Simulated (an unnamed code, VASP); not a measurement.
# CsBaSi: VASP beside the unnamed code, part 2 of 3

One calculation is typed for both programs; each brings its own data sets. How far apart do they land? The cell is generated by rule, not measured, and may not be a known phase. The cell is taken from a series of runs on this material, whose earlier steps may have relaxed, scaled, displaced or heated it; both programs get it as it stands.

VASP 6.6.1 and the unnamed code.

So far: Starting point; the unnamed code: zone-centre phonons, PBEsol.

### 3. VASP: zone-centre phonons, PBEsol

Level of this step: PBEsol; plane waves and PAW (Ba_sv, Cs_sv, Si); invented cell (VASP).

The same cell, functional, mesh and smearing now go to VASP, with its own data sets.

Lines of VASP's logs that name or quote its potential files are left out.

INCAR reads:

```
SYSTEM = CsBaSi
PREC = Accurate
ENCUT = 500
EDIFF = 1E-08
NELM = 120
ISMEAR = 1
SIGMA = 0.15
LREAL = .FALSE.
ALGO = Normal
GGA = PS
NBANDS = 29
LORBIT = 11
LWAVE = .FALSE.
LCHARG = .FALSE.
ISIF = 2
IBRION = 8
LASPH = .TRUE.
GGA_COMPAT = .FALSE.
KPAR = 2
```

POSCAR reads:

```
CsBaSi
1.0
    5.7166352328      0.0000000000      0.0000000000
   -2.8583176164      4.9507513357      0.0000000000
    0.0000000000      0.0000000000      7.7072063382
Ba Cs Si
2 2 2
Direct
    0.3333333333      0.6666666667      0.0000000000
    0.3333333333      0.6666666667      0.5000000000
    1.0000000000      0.0000000000      0.2618400214
    1.0000000000      0.0000000000      0.7381599786
    0.6666666666      0.3333333334      0.1546006715
    0.6666666666      0.3333333334      0.8453993285
```

KPOINTS reads:

```
Automatic mesh
0
Gamma
6 6 4
0 0 0
```

Potentials, in the order of the species: Ba_sv, Cs_sv and Si (PBE family, release 64).

Started as:

```console
> mpirun -np 2 vasp_std
```

The log of the run:

```text
[banner, memory and clock lines left out]
running    2 mpi-ranks, on    1 nodes
 distrk:  each k-point on    1 cores,    2 groups
 distr:  one band on    1 cores,    1 groups

 POSCAR found type information on POSCAR BaCsSi
 POSCAR found :  3 types and       6 ions
|                                                                             |
|               ----> ADVICE to this user running VASP <----                  |
|                                                                             |
|     You enforced a specific xc type in the INCAR file but a different       |
|     [... a line on the potential file left out ...]
|     I HOPE YOU KNOW WHAT YOU ARE DOING!                                     |
|                                                                             |

 LDA part: xc-table for (Slater+PW92), standard interpolation
 POSCAR, INCAR and KPOINTS ok, starting setup
 FFT: planning ... GRIDC
 FFT: planning ... GRID_SOFT
 FFT: planning ... GRID
 WAVECAR not read
 entering main loop
       N       E                     dE             d eps       ncg     rms          rms(c)
DAV:   1     0.307228165121E+03    0.30723E+03   -0.18585E+04  1218   0.129E+03
DAV:   2     0.885628073912E+01   -0.29837E+03   -0.29164E+03  1706   0.235E+02
DAV:   3    -0.177528139007E+02   -0.26609E+02   -0.26241E+02  1559   0.736E+01
DAV:   4    -0.185355337932E+02   -0.78272E+00   -0.77731E+00  1847   0.117E+01
DAV:   5    -0.185487562592E+02   -0.13222E-01   -0.13208E-01  1600   0.146E+00    0.653E+00
DAV:   6    -0.166452697572E+02    0.19035E+01   -0.52012E+00  1525   0.819E+00    0.363E+00
DAV:   7    -0.165007191399E+02    0.14455E+00   -0.14736E+00  1567   0.399E+00    0.150E+00
DAV:   8    -0.164841814698E+02    0.16538E-01   -0.15271E-01  1557   0.124E+00    0.773E-01
DAV:   9    -0.164783382716E+02    0.58432E-02   -0.49868E-02  1551   0.820E-01    0.210E-01
DAV:  10    -0.164768996407E+02    0.14386E-02   -0.49455E-03  1522   0.269E-01    0.104E-01
DAV:  11    -0.164771693842E+02   -0.26974E-03   -0.50846E-03  1567   0.218E-01    0.676E-02
DAV:  12    -0.164768382767E+02    0.33111E-03   -0.95924E-04  1506   0.104E-01    0.357E-02
DAV:  13    -0.164768069378E+02    0.31339E-04   -0.26904E-04  1610   0.485E-02    0.770E-03
DAV:  14    -0.164768074427E+02   -0.50493E-06   -0.22499E-05  1487   0.161E-02    0.681E-03
DAV:  15    -0.164768072074E+02    0.23529E-06   -0.12003E-06  1519   0.450E-03    0.182E-03
DAV:  16    -0.164768070786E+02    0.12881E-06   -0.82859E-07  1583   0.281E-03    0.700E-04
DAV:  17    -0.164768070550E+02    0.23564E-07   -0.75645E-08  1202   0.953E-04    0.304E-04
DAV:  18    -0.164768070396E+02    0.15428E-07   -0.52401E-09   956   0.344E-04    0.127E-04
DAV:  19    -0.164768070365E+02    0.30805E-08   -0.43070E-09   909   0.226E-04
   1 F= -.16476807E+02 E0= -.16471103E+02  d E =-.171131E-01
 Linear response reoptimize wavefunctions to high precision
DAV:   1    -0.164768070370E+02   -0.52069E-09   -0.16316E-09  1036   0.123E-04
DAV:   2    -0.164768070370E+02    0.78217E-10   -0.40822E-10   894   0.549E-05
 Linear response DOF=           8
 Linear response progress:
  Degree of freedom:   1/  8
       N       E                     dE             d eps       ncg     rms          rms(c)
RMM:   1    -0.205841447992E+00   -0.20584E+00    0.30840E-01  6682   0.178E+00
RMM:   2    -0.212355627084E+00   -0.65142E-02   -0.35263E-02  6836   0.401E-01    0.903E-02
RMM:   3    -0.212944696648E+00   -0.58907E-03   -0.27924E-03  7094   0.119E-01    0.553E-02
RMM:   4    -0.213111901286E+00   -0.16720E-03   -0.43189E-04  6549   0.582E-02    0.118E-02
RMM:   5    -0.213164089374E+00   -0.52188E-04   -0.72551E-05  7444   0.165E-02    0.638E-03
RMM:   6    -0.213215125644E+00   -0.51036E-04   -0.12599E-05  7304   0.777E-03    0.127E-03
RMM:   7    -0.213221226142E+00   -0.61005E-05   -0.33290E-06  7695   0.285E-03    0.715E-04
RMM:   8    -0.213229723865E+00   -0.84977E-05   -0.19569E-06  7492   0.148E-03    0.152E-04
RMM:   9    -0.213228768170E+00    0.95570E-06   -0.93618E-07  7764   0.742E-04    0.133E-04
RMM:  10    -0.213229208486E+00   -0.44032E-06   -0.42493E-07  7827   0.405E-04    0.288E-05
RMM:  11    -0.213229402058E+00   -0.19357E-06   -0.14899E-07  8149   0.225E-04    0.216E-05
RMM:  12    -0.213229654279E+00   -0.25222E-06   -0.11667E-07  7664   0.140E-04    0.665E-06
RMM:  13    -0.213229677255E+00   -0.22976E-07   -0.41720E-08  8025   0.915E-05    0.304E-06
RMM:  14    -0.213229650804E+00    0.26450E-07   -0.44454E-08  7789   0.639E-05    0.277E-06
RMM:  15    -0.213229658536E+00   -0.77315E-08   -0.20385E-08  7292   0.501E-05    0.171E-06
 first order change of Fermi-energy   0.14116E-04
 force on displaced ion       1 direction 1 :  -3.249  -0.000   0.000
 Linear response progress:
  Degree of freedom:   2/  8
[...]
RMM:  12    -0.223704493774E+00   -0.42922E-07   -0.50927E-08  3078   0.144E-04    0.951E-06
RMM:  13    -0.223704574244E+00   -0.80470E-07   -0.25789E-08  2999   0.105E-04    0.261E-06
RMM:  14    -0.223704558084E+00    0.16161E-07   -0.13073E-08  2911   0.800E-05    0.217E-06
RMM:  15    -0.223704569256E+00   -0.11172E-07   -0.97820E-09  2806   0.660E-05    0.184E-06
RMM:  16    -0.223704578191E+00   -0.89355E-08   -0.72207E-09  2748   0.582E-05    0.157E-06
 first order change of Fermi-energy   0.82173E-03
[...]
RMM:  13    -0.220299395299E+00   -0.22482E-07    0.10592E-08  3032   0.741E-05    0.207E-06
RMM:  14    -0.220299410964E+00   -0.15665E-07    0.21428E-09  3002   0.572E-05    0.159E-06
RMM:  15    -0.220299414414E+00   -0.34503E-08    0.24596E-08  2915   0.491E-05    0.548E-07
 first order change of Fermi-energy  -0.42897E-03
 force on displaced ion       2 direction 3 :  -0.000   0.000  -1.077
 Linear response progress:
  Degree of freedom:   5/  8
       N       E                     dE             d eps       ncg     rms          rms(c)
RMM:   1    -0.187118043244E+00   -0.18712E+00    0.17381E-01  8970   0.145E+00
RMM:   2    -0.189027700319E+00   -0.19097E-02   -0.73068E-03  7739   0.305E-01    0.325E-02
RMM:   3    -0.188863505626E+00    0.16419E-03   -0.94550E-04  8630   0.800E-02    0.175E-02
RMM:   4    -0.188703535460E+00    0.15997E-03   -0.14829E-04  9288   0.310E-02    0.661E-03
RMM:   5    -0.188655477930E+00    0.48058E-04   -0.22870E-05  9502   0.107E-02    0.157E-03
RMM:   6    -0.188653645703E+00    0.18322E-05   -0.52481E-06  9663   0.383E-03    0.392E-04
RMM:   7    -0.188654949067E+00   -0.13034E-05   -0.16441E-06 10120   0.153E-03    0.147E-04
RMM:   8    -0.188656061272E+00   -0.11122E-05   -0.58756E-07 10470   0.682E-04    0.557E-05
RMM:   9    -0.188656255016E+00   -0.19374E-06   -0.21029E-07 10081   0.371E-04    0.229E-05
RMM:  10    -0.188656404255E+00   -0.14924E-06   -0.10682E-07 10228   0.211E-04    0.118E-05
RMM:  11    -0.188656476314E+00   -0.72059E-07   -0.29742E-08 10086   0.136E-04    0.465E-06
RMM:  12    -0.188656452327E+00    0.23987E-07   -0.16243E-08 10194   0.907E-05    0.383E-06
RMM:  13    -0.188656459352E+00   -0.70252E-08   -0.87565E-09  9905   0.689E-05    0.166E-06
 first order change of Fermi-energy  -0.10943E-04
 force on displaced ion       3 direction 1 :  -2.692   0.000  -0.000
 Linear response progress:
  Degree of freedom:   6/  8
       N       E                     dE             d eps       ncg     rms          rms(c)
RMM:   1    -0.198650747528E+00   -0.19865E+00    0.13694E-01  2615   0.131E+00
RMM:   2    -0.201531085383E+00   -0.28803E-02   -0.62482E-03  2393   0.273E-01    0.463E-02
RMM:   3    -0.201671714015E+00   -0.14063E-03   -0.75676E-04  2617   0.738E-02    0.172E-02
RMM:   4    -0.201724550126E+00   -0.52836E-04   -0.12421E-04  2888   0.265E-02    0.821E-03
RMM:   5    -0.201746926893E+00   -0.22377E-04   -0.19129E-05  2904   0.102E-02    0.304E-03
RMM:   6    -0.201757008443E+00   -0.10082E-04   -0.44838E-06  2917   0.443E-03    0.915E-04
RMM:   7    -0.201755261381E+00    0.17471E-05   -0.12228E-06  2985   0.177E-03    0.374E-04
RMM:   8    -0.201755484174E+00   -0.22279E-06   -0.49682E-07  3015   0.879E-04    0.106E-04
RMM:   9    -0.201755621269E+00   -0.13710E-06   -0.85878E-08  3139   0.400E-04    0.620E-05
RMM:  10    -0.201755789334E+00   -0.16806E-06   -0.83430E-08  3075   0.224E-04    0.204E-05
RMM:  11    -0.201755863985E+00   -0.74651E-07    0.93665E-09  3097   0.135E-04    0.129E-05
RMM:  12    -0.201755907717E+00   -0.43733E-07   -0.96596E-09  3140   0.917E-05    0.358E-06
RMM:  13    -0.201755923068E+00   -0.15350E-07    0.65141E-09  3148   0.683E-05    0.273E-06
RMM:  14    -0.201755952055E+00   -0.28987E-07   -0.11060E-08  3006   0.582E-05    0.132E-06
RMM:  15    -0.201755948175E+00    0.38799E-08   -0.45330E-09  2912   0.514E-05    0.878E-07
 first order change of Fermi-energy  -0.16046E+00
 force on displaced ion       3 direction 3 :   0.000   0.000  -0.909
 Linear response progress:
  Degree of freedom:   7/  8
       N       E                     dE             d eps       ncg     rms          rms(c)
RMM:   1    -0.227233721095E-01   -0.22723E-01   -0.88883E-04  9764   0.427E-01
RMM:   2    -0.203383976454E-01    0.23850E-02   -0.34946E-03  7935   0.136E-01    0.420E-02
RMM:   3    -0.204312377964E-01   -0.92840E-04   -0.64350E-04  8063   0.578E-02    0.242E-02
RMM:   4    -0.206199999622E-01   -0.18876E-03   -0.24839E-04  8198   0.419E-02    0.878E-03
RMM:   5    -0.205741887954E-01    0.45811E-04   -0.40925E-05  8740   0.123E-02    0.525E-03
RMM:   6    -0.205953198301E-01   -0.21131E-04   -0.76568E-06  8757   0.698E-03    0.944E-04
RMM:   7    -0.205976770427E-01   -0.23572E-05   -0.69061E-07  9427   0.223E-03    0.641E-04
RMM:   8    -0.205987412217E-01   -0.10642E-05   -0.51081E-07  9317   0.117E-03    0.154E-04
RMM:   9    -0.205989560808E-01   -0.21486E-06    0.39762E-07 10137   0.496E-04    0.954E-05
RMM:  10    -0.205996111653E-01   -0.65508E-06   -0.33284E-07  9200   0.311E-04    0.226E-05
RMM:  11    -0.205995323850E-01    0.78780E-07    0.32027E-07 10329   0.155E-04    0.138E-05
RMM:  12    -0.205995599888E-01   -0.27604E-07   -0.22934E-07 10025   0.921E-05    0.684E-06
RMM:  13    -0.205995539064E-01    0.60823E-08    0.67546E-08 10153   0.565E-05    0.358E-06
 first order change of Fermi-energy   0.10279E-04
 force on displaced ion       5 direction 1 :  -2.375  -0.000  -0.000
 Linear response progress:
  Degree of freedom:   8/  8
       N       E                     dE             d eps       ncg     rms          rms(c)
RMM:   1    -0.242750517498E-01   -0.24275E-01    0.38522E-03  2813   0.407E-01
RMM:   2    -0.223750612862E-01    0.19000E-02   -0.30822E-03  2452   0.126E-01    0.891E-02
RMM:   3    -0.223286183346E-01    0.46443E-04   -0.63942E-04  2434   0.587E-02    0.472E-02
RMM:   4    -0.224473551547E-01   -0.11874E-03   -0.17959E-04  2567   0.307E-02    0.179E-02
RMM:   5    -0.224924886890E-01   -0.45134E-04   -0.28390E-05  2577   0.121E-02    0.574E-03
RMM:   6    -0.224969854758E-01   -0.44968E-05   -0.46282E-06  2697   0.464E-03    0.154E-03
RMM:   7    -0.224955453860E-01    0.14401E-05    0.79314E-07  2811   0.172E-03    0.730E-04
RMM:   8    -0.224973190642E-01   -0.17737E-05    0.11310E-06  2754   0.844E-04    0.237E-04
RMM:   9    -0.224972997698E-01    0.19294E-07    0.23376E-06  2912   0.407E-04    0.691E-05
RMM:  10    -0.224975261437E-01   -0.22637E-06    0.67850E-07  3017   0.197E-04    0.341E-05
RMM:  11    -0.224975713734E-01   -0.45230E-07    0.86190E-07  3007   0.106E-04    0.127E-05
RMM:  12    -0.224975792848E-01   -0.79113E-08    0.21230E-07  3051   0.603E-05    0.607E-06
RMM:  13    -0.224975756500E-01    0.36348E-08    0.22512E-07  2970   0.390E-05    0.403E-06
RMM:  14    -0.224975855695E-01   -0.99195E-08    0.48568E-08  2892   0.279E-05    0.839E-07
 first order change of Fermi-energy  -0.22408E+00
 force on displaced ion       5 direction 3 :   0.000  -0.000  -5.499
 Linear response finished
```

(Part 2 of 3 ends here.)

[Lines on the potential files, build, host, timing and source positions are cut from VASP's logs without a mark.]

[Logs are printed without paths, hosts, clocks, repeated set-up lines and the standing remarks that a program may print on its own settings, such as how far it seeks lower states.]

[Hosts, paths, dates, database ids (printed as entryN), source tags and the programs' standing remarks are cut or masked in the printed files.]

[VASP runs that did not converge can be left out without a line of their own.]
